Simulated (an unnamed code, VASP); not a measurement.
# Cross-check of H8C59 (C(110) slab, H on the bottom face, stepped) between VASP and the unnamed code, part 2 of 2

Aim: how closely do two programs agree when they are given the same cell, functional and k mesh? Of the first pair: The structure shown is the start of the unnamed-code relaxation below; VASP solves that cell, so the two are compared at the walk's first step.

VASP 6.6.1 and the unnamed code.

So far: The starting structure; the unnamed code: relaxation, PBE with D3(BJ); VASP: single point, PBE with D3(BJ), start cell, pair 1.

## 4. Differences

Known differences besides the potentials themselves: the cutoff is 420 eV in the unnamed code and 520 eV in VASP (PREC = Accurate, projectors in real space). Total energies have different zeros and are not compared.

Forces on 10 of the 201 atoms, those with the largest forces and the largest differences (eV/Å; atoms numbered as in POSCAR):

```csv
atom,"unnamed code x, y, z","VASP x, y, z"
C13,"-0.040, -5.574, -0.728","-0.043, -5.563, -0.705"
C29,"0.006, -5.149, -1.762","-0.001, -5.120, -1.734"
C43,"0.309, -5.060, 0.013","0.312, -5.051, 0.046"
C74,"0.442, -5.760, -2.384","0.455, -5.745, -2.353"
C75,"2.619, 3.335, -0.130","2.592, 3.337, -0.093"
C88,"-0.386, -4.216, -1.495","-0.390, -4.184, -1.470"
C102,"0.753, -5.503, -0.687","0.758, -5.490, -0.660"
C103,"-0.279, 5.646, -1.051","-0.286, 5.640, -1.029"
C133,"-0.018, -4.320, -2.877","-0.023, -4.293, -2.858"
C163,"-2.206, 2.474, -1.529","-2.170, 2.454, -1.509"
```

The forces differ by 11 meV/Å r.m.s., which is 0.8 % of the r.m.s. force of 1.293 eV/Å (both taken over all components). Where the cell holds vacuum, a pressure given here is an average over it and none of the material.

## 5. The unnamed code: relaxation, PBE with D3(BJ)

This run makes the geometry at which the two programs are then compared.

The structure compared here is the end of the unnamed-code relaxation.

This is the run of step 2 again, met here at its other cell.

## 6. VASP: single point, PBE with D3(BJ), relaxed atoms in a fixed cell, pair 2

The same cell, functional, mesh and smearing now go to VASP, with its own data sets.

The input, INCAR:

```
SYSTEM = H8C59
PREC = Accurate
ENCUT = 520
EDIFF = 1E-06
NELM = 120
ISMEAR = -1
SIGMA = 0.05
LREAL = Auto
ALGO = Normal
GGA = PE
IVDW = 12
NBANDS = 506
LORBIT = 11
LWAVE = .FALSE.
LCHARG = .FALSE.
ISIF = 2
LASPH = .TRUE.
GGA_COMPAT = .FALSE.
EFERMI = MIDGAP
```

The input, POSCAR:

```
H8C59
1.0
   10.0890000000      0.0000000000      0.0000000000
    0.0000000000     10.7010000000      0.0000000000
    0.0000000000      0.0000000000     19.7178600000
C H
177 24
Direct
    0.8719600000      0.1709100000      0.2994300000
    0.0006600000      0.0815200000      0.2984500000
    0.9998600000      0.0007400000      0.3615000000
    0.8751900000      0.2520200000      0.3622300000
    0.8745100000      0.1675700000      0.4260900000
    0.9993400000      0.0848000000      0.4252800000
    0.9995500000      0.0013000000      0.4891500000
    0.8745400000      0.2506800000      0.4906200000
    0.8750900000      0.1654900000      0.5548700000
    0.9998500000      0.0850600000      0.5529800000
    0.0028400000      0.0012000000      0.6162300000
    0.8788700000      0.2483900000      0.6221300000
    0.8787000000      0.1490700000      0.6790000000
    0.0145800000      0.0794300000      0.6816600000
    0.1238300000      0.1692000000      0.2981300000
    0.2521400000      0.0850300000      0.2997400000
    0.2502200000      0.0011300000      0.3615500000
    0.1247000000      0.2532600000      0.3612200000
    0.1244700000      0.1686200000      0.4246500000
    0.2498500000      0.0850600000      0.4247000000
    0.2498900000      0.0019600000      0.4877700000
    0.1246700000      0.2521800000      0.4880800000
    0.1253600000      0.1694500000      0.5513000000
    0.2500400000      0.0872300000      0.5505100000
    0.2504200000      0.0081400000      0.6133300000
    0.1264300000      0.2556200000      0.6135300000
    0.1230700000      0.1792200000      0.6795200000
    0.2511900000      0.1072000000      0.6799000000
    0.2494500000      0.0075800000      0.7301500000
    0.1212100000      0.2889200000      0.7284600000
[... 165 atom lines left out ...]
    0.6226700000      0.5601800000      0.2534000000
    0.7493200000      0.3589100000      0.2530200000
    0.3758800000      0.8925800000      0.2512600000
    0.5004800000      0.6920900000      0.2532700000
    0.6269900000      0.8922000000      0.2533600000
    0.7495700000      0.6925000000      0.2547800000
```

The input, KPOINTS:

```
Automatic mesh
0
Gamma
1 1 1
0 0 0
```

The projector-augmented-wave data sets are C and H (PBE family, release 64).

Command:

```
export OMP_NUM_THREADS=3
mpirun -np 1 vasp_gam
```

Numbers of over 12 decimals in the logs are rounded to 6 here.

The program printed:

```text
[... set-up lines as in an earlier step ...]
 entering main loop
       N       E                     dE             d eps       ncg     rms          rms(c)
DAV:   1     0.673807742327E+04    0.67381E+04   -0.40251E+05  1036   0.140E+03
DAV:   2    -0.960564723616E+03   -0.76986E+04   -0.73078E+04  1406   0.343E+02
DAV:   3    -0.169900323314E+04   -0.73844E+03   -0.72806E+03  1296   0.108E+02
DAV:   4    -0.172426373276E+04   -0.25260E+02   -0.25152E+02  1360   0.213E+01
[...]
DAV:  30    -0.165246045404E+04   -0.34272E-05   -0.29668E-07   840   0.674E-04    0.375E-04
DAV:  31    -0.165246045636E+04   -0.23196E-05   -0.18913E-07   840   0.428E-04    0.352E-04
DAV:  32    -0.165246045710E+04   -0.74404E-06   -0.43985E-08   840   0.240E-04
   1 F= -.16823593E+04 E0= -.16823153E+04  d E =-.881447E-01
```

OUTCAR, selected parts (step 6):

```text
  FREE ENERGIE OF THE ION-ELECTRON SYSTEM (eV)
  ---------------------------------------------------
  free  energy   TOTEN  =     -1682.3593329086 eV

  energy  without entropy=    -1682.2711882453  energy(sigma->0) =    -1682.31526058
```

## 7. Side by side

Compared:

```csv
quantity,unnamed code,VASP,difference
gap on the k mesh (eV),0.228,0.226,+0.002
```

Forces on 10 of the 201 atoms, those with the largest forces and the largest differences (eV/Å; atoms numbered as in POSCAR):

```csv
atom,"unnamed code x, y, z","VASP x, y, z"
C1,"1.180, -3.841, 0.754","1.190, -3.850, 0.738"
C2,"-0.516, 3.254, 0.973","-0.527, 3.256, 0.969"
C59,"-0.006, -0.004, 0.025","0.044, 0.002, 0.041"
C60,"-2.250, 1.325, 0.502","-2.272, 1.331, 0.499"
C74,"0.003, -0.007, 0.000","0.013, -0.005, 0.050"
C75,"0.011, -0.008, 0.009","-0.039, -0.004, 0.031"
C76,"1.287, -1.065, -1.929","1.297, -1.069, -1.926"
C91,"-0.515, 3.388, 1.325","-0.511, 3.380, 1.318"
C150,"-0.836, 2.332, 0.684","-0.852, 2.328, 0.673"
C165,"-0.756, 2.434, 1.550","-0.767, 2.435, 1.529"
```

The forces differ by 11 meV/Å r.m.s., which is 2.2 % of the r.m.s. force of 0.500 eV/Å (both taken over all components). A gap on the mesh is an upper bound, since the band edges may lie between its points. Where the cell holds vacuum, a pressure given here is an average over it and none of the material.

## 8. Summary of results

```yaml
r_m_s_force_difference_single_point_pbe_with_d3_bj_start_cell_pair_1: 0.84 % of the r.m.s. force
r_m_s_force_difference_single_point_pbe_with_d3_bj_relaxed_atoms_in_a_fixed_cell_pair_2: 2.2 % of the r.m.s. force
```

**Reading.** The r.m.s. force difference is 2.2 % of the r.m.s. force (single point, PBE with D3(BJ), relaxed atoms in a fixed cell, pair 2), within the 3 % picked in this series as the mark of a large difference. How closely two codes agree says nothing of how well the functional describes the real material.

[Lines on the potential files, build, host, timing and source positions are cut from VASP's logs without a mark.]

[Logs are printed without paths, hosts, clocks, repeated set-up lines and the standing remarks that a program may print on its own settings, such as how far it seeks lower states.]

[Hosts, paths, dates, database ids (printed as entryN), source tags and the programs' standing remarks are cut or masked in the printed files.]

[VASP runs that did not converge can be left out without a line of their own.]
